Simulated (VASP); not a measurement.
Calculation: PBEsol GGA, VASP's PBE PAW potentials (set 64) (plane waves; VASP).

VASP input:

File KPOINTS:
```
Automatic mesh
0
gamma
 10 10 10
0 0 0
```

### INCAR
```
# general
SYSTEM =Sn
PREC   =Accurate
ENCUT  =480   # plane-wave cut-off (eV)
LREAL  =.FALSE.
LASPH  =.TRUE.

# electronic loop
EDIFF  =1E-7   # SCF stop (eV)
NELM   =100
ALGO   =Normal   # blocked Davidson
LMAXMIX=4   # l cut-off of mixed one-centre charges

# smearing
ISMEAR =1   # Methfessel-Paxton
SIGMA  =0.1   # width (eV)

# functional
GGA    =PS

# ions
ISIF   =2   # forces and stress, cell fixed

# output
LWAVE  =.FALSE.
LCHARG =.FALSE.
```

### POSCAR
```
Sn
3.2689570
  0.0000000000   0.9999999507   0.9999999507
  0.9999999507   0.0000000000   0.9999999507
  0.9999999507   0.9999999507   0.0000000000
Sn
2
Cart
  0.0000000000   0.0000000000   0.0000000000
  0.4999999753   0.4999999753   0.4999999753
```

POTCAR, in this order: Sn_d (PBE.64 set). Program: vasp_std.

Unless said otherwise, spin-orbit coupling is left out, though it shifts the bands of the heavy elements here.

Task: What does the run give for the energy per atom (σ→0), band gap (on the k-mesh)?

Result: 
The energy per atom (σ→0) is -4.231 eV/atom and the band gap (on the k-mesh) comes out as none (metal, semimetal or under 0.01 eV).

### OSZICAR
```
...
DAV:   6    -0.849453209120E+01    0.67324E-01   -0.45248E-02  2146   0.314E+00    0.181E+00
DAV:   7    -0.846146617683E+01    0.33066E-01   -0.60210E-02  1856   0.292E+00    0.170E-01
DAV:   8    -0.846236237654E+01   -0.89620E-03   -0.67266E-03  1790   0.111E+00    0.638E-02
DAV:   9    -0.846264680401E+01   -0.28443E-03   -0.39054E-04  2132   0.144E-01    0.162E-02
DAV:  10    -0.846265114645E+01   -0.43424E-05   -0.20689E-05  2104   0.498E-02    0.558E-03
DAV:  11    -0.846265294512E+01   -0.17987E-05   -0.31383E-06  1768   0.120E-02    0.139E-03
DAV:  12    -0.846265304291E+01   -0.97794E-07   -0.11043E-07  1520   0.332E-03
   1 F= -.84626530E+01 E0= -.84624828E+01  d E =-.510615E-03
```

The compound is Sn in the diamond structure, grey tin, stable below 13 °C. It was relaxed first.
